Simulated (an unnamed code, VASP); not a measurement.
# Cross-check of SiS2 (1T-SiS2 monolayer) between VASP and the unnamed code, part 2 of 2

One calculation is typed for both programs; each brings its own data sets. How far apart do they land? Of the first pair: The structure shown is the start of the unnamed-code relaxation below; VASP solves that cell, so the two are compared at the walk's first step.

VASP 6.6.1 and the unnamed code.

So far: The starting structure; the unnamed code: relaxation, r2SCAN with D4.

**3. VASP: single point, r2SCAN with D4, start cell, pair 1**

Level of this step: r2SCAN with D4; plane waves and PAW (S, Si) (VASP).

The same cell, functional, mesh and smearing now go to VASP, with its own data sets.

Lines of VASP's logs that name or quote its potential files are left out.

INCAR

```
SYSTEM = SiS2
PREC = Accurate
ENCUT = 440
EDIFF = 1E-06
NELM = 120
ISMEAR = -1
SIGMA = 0.05
LREAL = .FALSE.
ALGO = Normal
METAGGA = R2SCAN
IVDW = 13
VDW_S6 = 1
VDW_S8 = 0.6018749
VDW_A1 = 0.51559235
VDW_A2 = 5.77342911
LASPH = .TRUE.
NBANDS = 14
LORBIT = 11
LWAVE = .FALSE.
LCHARG = .FALSE.
ISIF = 2
LDIPOL = .TRUE.
IDIPOL = 3
DIPOL = 0.5 0.5 0.5
LVHAR = .TRUE.
GGA_COMPAT = .FALSE.
EFERMI = MIDGAP
NELMDL = -8
LMIXTAU = .TRUE.
KPAR = 2
```

POSCAR

```
SiS2
1.0
    3.3000000000      0.0000000000      0.0000000000
   -1.6500000000      2.8578840000      0.0000000000
    0.0000000000      0.0000000000     34.5888540000
S Si
2 1
Direct
    0.6666666667      0.3333333333      0.4741411785
    0.3333333333      0.6666666667      0.5258588215
    0.0000000000      0.0000000000      0.5000000000
```

KPOINTS

```
Automatic mesh
0
Gamma
12 12 1
0 0 0
```

Potentials, in the order of the species: S and Si (PBE family, release 64).

The run is started by

```
$ mpirun -np 2 vasp_std
```

Numbers of over 12 decimals in the logs are rounded to 6 here.

What it wrote:

```text
[banner, memory and clock lines left out]
running    2 mpi-ranks, on    1 nodes
 distrk:  each k-point on    1 cores,    2 groups
 distr:  one band on    1 cores,    1 groups

 POSCAR found type information on POSCAR S Si
 POSCAR found :  2 types and       3 ions
|                                                                             |
|               ----> ADVICE to this user running VASP <----                  |
|                                                                             |
|     You enforced a specific xc type in the INCAR file but a different       |
|     [... a line on the potential file left out ...]
|     I HOPE YOU KNOW WHAT YOU ARE DOING!                                     |
|                                                                             |

 LDA part: xc-table for (None), standard interpolation
 POSCAR, INCAR and KPOINTS ok, starting setup
 FFT: planning ... GRIDC
 FFT: planning ... GRID_SOFT
 FFT: planning ... GRID
 WAVECAR not read
 entering main loop
       N       E                     dE             d eps       ncg     rms          rms(c)
DAV:   1     0.124805233058E+03    0.12481E+03   -0.45273E+03   556   0.673E+02
DAV:   2    -0.104868778093E+02   -0.13529E+03   -0.12216E+03   950   0.140E+02
DAV:   3    -0.267505223141E+02   -0.16264E+02   -0.16009E+02   694   0.672E+01
DAV:   4    -0.272538611118E+02   -0.50334E+00   -0.49915E+00   760   0.136E+01
DAV:   5    -0.272675911773E+02   -0.13730E-01   -0.13724E-01   710   0.234E+00
DAV:   6    -0.272680462661E+02   -0.45509E-03   -0.45507E-03   826   0.414E-01
DAV:   7    -0.272680536648E+02   -0.73987E-05   -0.73986E-05   758   0.466E-02
DAV:   8    -0.272680539135E+02   -0.24867E-06   -0.24873E-06   704   0.747E-03    0.187E+01
DAV:   9    -0.263862000197E+02    0.88185E+00   -0.99963E-01   700   0.701E+00    0.129E+01
DAV:  10    -0.229256811475E+02    0.34605E+01   -0.76389E-01   730   0.760E+00    0.368E+00
[... 93 further cycles ...]
DAV: 104    -0.237621622229E+02   -0.10588E-04   -0.70422E-05   532   0.996E-02    0.240E-03
DAV: 105    -0.237621734697E+02   -0.11247E-04   -0.61195E-06   694   0.277E-02    0.162E-03
DAV: 106    -0.237619028901E+02    0.27058E-03   -0.21656E-05   556   0.558E-02    0.188E-03
DAV: 107    -0.237618733701E+02    0.29520E-04   -0.20524E-05   568   0.526E-02    0.185E-03
DAV: 108    -0.237618966660E+02   -0.23296E-04   -0.17256E-06   724   0.153E-02    0.213E-03
DAV: 109    -0.237619155805E+02   -0.18915E-04   -0.25395E-05   532   0.591E-02    0.186E-03
DAV: 110    -0.237617735989E+02    0.14198E-03   -0.30261E-05   538   0.665E-02    0.165E-03
DAV: 111    -0.237618250397E+02   -0.51441E-04   -0.91708E-06   532   0.369E-02    0.195E-03
DAV: 112    -0.237617548015E+02    0.70238E-04   -0.12117E-04   532   0.130E-01    0.132E-03
DAV: 113    -0.237617543132E+02    0.48823E-06   -0.83288E-06   604   0.341E-02
   1 F= -.24049949E+02 E0= -.24049949E+02  d E =-.799687E-09
```

Parts of OUTCAR (step 3):

```text
ion  position               nearest neighbor table
   1  0.667  0.333  0.474-   3 2.10   3 2.10   3 2.10   2 2.61   2 2.61   2 2.61
   2  0.333  0.667  0.526-   3 2.10   3 2.10   3 2.10   1 2.61   1 2.61   1 2.61
   3  0.000  0.000  0.500-   1 2.10   2 2.10   1 2.10   2 2.10   1 2.10   2 2.10

  LATTYP: Found a hexagonal cell.
 ALAT       =     3.3000000000
 C/A-ratio  =    10.4814709091

 Subroutine GETGRP returns: Found 12 space group operations
 (whereof 12 operations were pure point group operations)

The static configuration has the point symmetry D_3d.

 Found     19 irreducible k-points:

   k-points           NKPTS =     19   k-points in BZ     NKDIM =     19   number of bands    NBANDS=     14

   dimension x,y,z NGX =    24 NGY =   24 NGZ =  240
   dimension x,y,z NGXF=    48 NGYF=   48 NGZF=  480

   ENCUT  =  440.0 eV  32.34 Ry    5.69 a.u.   5.64  5.64 59.16*2*pi/ulx,y,z

   NELECT =      16.0000    total number of electrons

 k-points in reciprocal lattice and weights: Automatic mesh
   0.00000000  0.00000000  0.00000000       0.007
   0.08333333  0.00000000  0.00000000       0.042
   0.16666667  0.00000000  0.00000000       0.042
   0.25000000  0.00000000  0.00000000       0.042
   0.33333333  0.00000000  0.00000000       0.042
   0.41666667  0.00000000  0.00000000       0.042
   0.50000000  0.00000000  0.00000000       0.021
   0.08333333  0.08333333  0.00000000       0.042
   0.16666667  0.08333333  0.00000000       0.083
[...]
0.33333333  0.25000000  0.00000000       0.083
   0.33333333  0.33333333  0.00000000       0.014

 dipolmoment           0.000000      0.000000      0.000000 electrons x Angstroem

 average (electrostatic) potential at core
       1 -98.3395       2 -98.3395       3 -96.6553

 E-fermi :  -2.9682

 k-point     1 :       0.0000    0.0000    0.0000
  band No.  band energies     occupation
    ...
      4      -7.7891      2.00000
      5      -7.7891      2.00000
      6      -7.0803      2.00000
      7      -7.0803      2.00000
      8      -4.5120      2.00000
      9      -0.7334      0.00000
     10      -0.4118      0.00000
     11       1.0514      0.00000
     12       1.0514      0.00000
     13       1.7581      0.00000
    ...

 k-point     2 :       0.0833    0.0000    0.0000
  band No.  band energies     occupation
    ...
      4      -8.8561      2.00000
      5      -8.4203      2.00000
      6      -7.0399      2.00000
      7      -6.4761      2.00000
      8      -4.1779      2.00000
      9      -0.4276      0.00000
     10      -0.0205      0.00000
     11       0.7686      0.00000
     12       0.9782      0.00000
     13       1.9017      0.00000
    ...

 k-point     3 :       0.1667    0.0000    0.0000
  band No.  band energies     occupation
    ...
      4      -9.2213      2.00000
      5      -8.9350      2.00000
      6      -7.4982      2.00000
      7      -5.8160      2.00000
      8      -3.9765      2.00000
      9      -0.5886      0.00000
     10       0.4480      0.00000
     11       1.1544      0.00000
     12       1.7951      0.00000
     13       2.2027      0.00000
    ...

  DFT-D4 for vdW energy calculation

  Edisp (eV):   -0.28819

  Total      12.69203    12.69203    11.76816    -0.00000     0.00000    -0.00000
  in kB      62.33716    62.33717    57.79955    -0.00000     0.00000    -0.00000
  external pressure =       60.82 kB  Pullay stress =        0.00 kB

  energy-cutoff  :      440.00
  volume of cell :      326.21
      direct lattice vectors                 reciprocal lattice vectors
     3.300000000  0.000000000  0.000000000     0.303030303  0.174954617  0.000000000
    -1.650000000  2.857884000  0.000000000     0.000000000  0.349909234  0.000000000
     0.000000000  0.000000000 34.588854000     0.000000000  0.000000000  0.028911047

 POSITION                                       TOTAL-FORCE (eV/Angst)
 -----------------------------------------------------------------------------------
      1.65000      0.95263     16.40000        -0.000000      0.000000     -6.586543
     -0.00000      1.90526     18.18885         0.000000     -0.000000      6.586543
      0.00000      0.00000     17.29443         0.000000      0.000000      0.000000
 -----------------------------------------------------------------------------------
    total drift:                                0.000000      0.000000     -0.000000

  FREE ENERGIE OF THE ION-ELECTRON SYSTEM (eV)
  ---------------------------------------------------
  free  energy   TOTEN  =       -24.0499492410 eV

  energy  without entropy=      -24.0499492402  energy(sigma->0) =      -24.04994924

 vacuum level on the upper side and lower side of the slab         1.884         1.884

 total charge
# of ion       s       p       d       tot
------------------------------------------
    1        1.341   2.600   0.000   3.940
    2        1.341   2.600   0.000   3.940
    3        0.669   0.998   0.000   1.667
--------------------------------------------------
tot          3.350   6.198   0.000   9.548

[... 3 further parts left out ...]
```

**4. Differences**

Known differences besides the potentials themselves: VASP keeps PBE cores, the unnamed code makes them for the functional; the unnamed code cuts the interaction across the vacuum, VASP repeats the sheet with a dipole correction (LDIPOL); the cutoff is 500 eV in the unnamed code and 440 eV in VASP. Total energies have different zeros and are not compared.

Forces (eV/Å; atoms numbered as in POSCAR):

| atom | unnamed code x, y, z | VASP x, y, z |
| --- | --- | --- |
| S1 | 0.000, 0.000, -6.626 | 0.000, 0.000, -6.587 |
| S2 | 0.000, 0.000, 6.626 | 0.000, 0.000, 6.587 |
| Si3 | 0.000, 0.000, 0.000 | 0.000, 0.000, 0.000 |

The forces differ by 19 meV/Å r.m.s., which is 0.6 % of the r.m.s. force of 3.105 eV/Å (both taken over all components). Where the cell holds vacuum, a pressure given here is an average over it and none of the material.

**5. The unnamed code: relaxation, r2SCAN with D4**

This run makes the geometry at which the two programs are then compared.

The structure compared here is the end of the unnamed-code relaxation.

This is the run of step 2 again, met here at its other cell.

**6. VASP: single point, r2SCAN with D4, relaxed cell, pair 2**

The same cell, functional, mesh and smearing now go to VASP, with its own data sets.

INCAR is that of step 3.

POSCAR

```
SiS2
1.0
    3.2787438222      0.0000000000      0.0000000000
   -1.6393719111      2.8394754425      0.0000000000
    0.0000000000      0.0000000000     34.5888543835
S Si
2 1
Direct
    0.6666666667      0.3333333333      0.4620664503
    0.3333333333      0.6666666667      0.5379335497
    0.0000000000      0.0000000000      0.5000000000
```

KPOINTS is that of step 3.

The run is started by

```
$ mpirun -np 2 vasp_std
```

What it wrote:

```text
[banner, memory and clock lines left out]
running    2 mpi-ranks, on    1 nodes
[...]
[... a notice as in an earlier step ...]

 LDA part: xc-table for (None), standard interpolation
 POSCAR, INCAR and KPOINTS ok, starting setup
[...]
entering main loop
       N       E                     dE             d eps       ncg     rms          rms(c)
DAV:   1     0.114510718601E+03    0.11451E+03   -0.44009E+03   532   0.684E+02
DAV:   2    -0.142629343908E+02   -0.12877E+03   -0.11561E+03   972   0.135E+02
DAV:   3    -0.295775128574E+02   -0.15315E+02   -0.15034E+02   744   0.642E+01
DAV:   4    -0.299827373137E+02   -0.40522E+00   -0.40366E+00   718   0.126E+01
[...]
DAV:  50    -0.266418172580E+02   -0.44694E-05   -0.18041E-03   538   0.418E-01    0.421E-02
DAV:  51    -0.266414807115E+02    0.33655E-03   -0.33959E-04   628   0.228E-01    0.414E-02
DAV:  52    -0.266414798339E+02    0.87762E-06   -0.74279E-06   736   0.311E-02
   1 F= -.26916495E+02 E0= -.26916495E+02  d E =-.198971E-08
```

From OUTCAR (step 6):

```text
  Edisp (eV):   -0.27502

  Total      -0.07194    -0.07194    -0.03266    -0.00000     0.00000    -0.00000
  in kB      -0.35791    -0.35791    -0.16250    -0.00000     0.00000    -0.00000
  external pressure =       -0.29 kB  Pullay stress =        0.00 kB

 POSITION                                       TOTAL-FORCE (eV/Angst)
 -----------------------------------------------------------------------------------
      1.63937      0.94649     15.98235        -0.000000      0.000000      0.017001
     -0.00000      1.89298     18.60651         0.000000     -0.000000     -0.017001
      0.00000      0.00000     17.29443        -0.000000      0.000000      0.000000
 -----------------------------------------------------------------------------------
    total drift:                                0.000000     -0.000000      0.000000

  FREE ENERGIE OF THE ION-ELECTRON SYSTEM (eV)
  ---------------------------------------------------
  free  energy   TOTEN  =       -26.9164949540 eV

  energy  without entropy=      -26.9164949520  energy(sigma->0) =      -26.91649495

[... 1 part as in an earlier step ...]

[... 2 further parts left out ...]
[key lines of the parts left out:]
E-fermi :  -3.9035
```

**7. Side by side**

The two programs side by side:

| quantity | unnamed code | VASP | difference |
| --- | --- | --- | --- |
| gap on the k mesh (eV) | 1.803 | 1.804 | -0.002 |

The largest component of a force difference here is 14 meV/Å. A gap on the mesh is an upper bound, since the band edges may lie between its points. VASP's last cycles still show a density residual of 4e-03, so its state may not be settled. Where the cell holds vacuum, a pressure given here is an average over it and none of the material.

**8. What came out**

```yaml
r_m_s_force_difference_single_point_r2scan_with_d4_start_cell_pair_1: 0.60 % of the r.m.s. force
difference_in_gap_on_the_k_mesh_single_point_r2scan_with_d4_relaxed_cell_pair_2: -0.0016 eV
r_m_s_force_difference_single_point_r2scan_with_d4_relaxed_cell_pair_2: 6.6 meV/Å
```

**Reading.** The r.m.s. force difference is 6.6 meV/Å (single point, r2SCAN with D4, relaxed cell, pair 2), within the 12 meV/Å picked in this series as the mark of a large difference. Such differences can come from data sets, numerical settings and the points named under the comparisons, not from the functional's error against experiment.

[Lines on the potential files, build, host, timing and source positions are cut from VASP's logs without a mark.]

[Logs are printed without paths, hosts, clocks, repeated set-up lines and the standing remarks that a program may print on its own settings, such as how far it seeks lower states.]

[Hosts, paths, dates, database ids (printed as entryN), source tags and the programs' standing remarks are cut or masked in the printed files.]

[VASP runs that did not converge can be left out without a line of their own.]
